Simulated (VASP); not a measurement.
An input for Quantum ESPRESSO's pw.x (written as the equivalent of a VASP run, and not itself run):

```
&CONTROL
  calculation = 'scf'
  pseudo_dir = './pseudo'
  outdir = './out'
  tprnfor = .true.
  tstress = .true.
/
&SYSTEM
  ibrav = 0
  nat = 2
  ntyp = 1
  ecutwfc = 66
  occupations = 'smearing'
  smearing = 'methfessel-paxton'
  degauss = 0.00735
  input_dft = 'pbe'
/
&ELECTRONS
  conv_thr = 7.3e-08
  electron_maxstep = 100
/
ATOMIC_SPECIES
  Bi 208.980 Bi.upf
CELL_PARAMETERS angstrom
     4.0758750   -2.2930430    0.0000000
     4.0758750    2.2930430    0.0000000
     2.8602970    0.0000000    3.6283500
ATOMIC_POSITIONS crystal
  Bi   0.2340000  0.2340000  0.2340000
  Bi   0.7717770  0.7717770  0.7660000
K_POINTS automatic
  9 9 9 0 0 0
```

Question: Translate this input to VASP (INCAR, KPOINTS, POSCAR, choice of POTCAR).

Answer: This is not unique; one that fits is 
**INCAR**
```
PREC=Accurate
ENCUT=400   # plane-wave cut-off (eV)
LASPH=T   # aspherical one-centre terms
ISMEAR=1
EDIFF=1E-6
LWAVE=F
NELM=100   # most electronic steps
SYSTEM=Bi
ISIF=2   # forces and stress, cell fixed
LCHARG=F
LREAL=F
LMAXMIX=4   # l cut-off of mixed one-centre charges
GGA=PE   # PBE
SIGMA=0.1
ALGO=Normal
NBANDS=23
```

**KPOINTS**
```
Regular mesh
0
G
9 9 9
```

**POSCAR**
```
Bi
1.0
  4.0758750000  -2.2930430000   0.0000000000
  4.0758750000   2.2930430000   0.0000000000
  2.8602970000   0.0000000000   3.6283500000
Bi
2
Cart
  2.5768189980  -0.0000000000   0.8490339000
  8.4823206618   0.0000000000   2.7793161000
```

POTCAR, in this order: Bi_d (PBE.64 set). Program: vasp_std.

Limits of the translation: the potentials are each code's own (VASP's PAW set, PseudoDojo norm-conserving files in pw.x), so ENCUT and ecutwfc are chosen apart and not converted; conv_thr bounds pw.x's estimated SCF error, while EDIFF bounds the energy change between steps; the number of bands isn't carried over, since the valence differs with the files.

The compound is Bi in the a7 structure. The cell was not relaxed at this level. The run is one of a series of settings (NBANDS = 23 against the base run), some of them coarse on purpose.
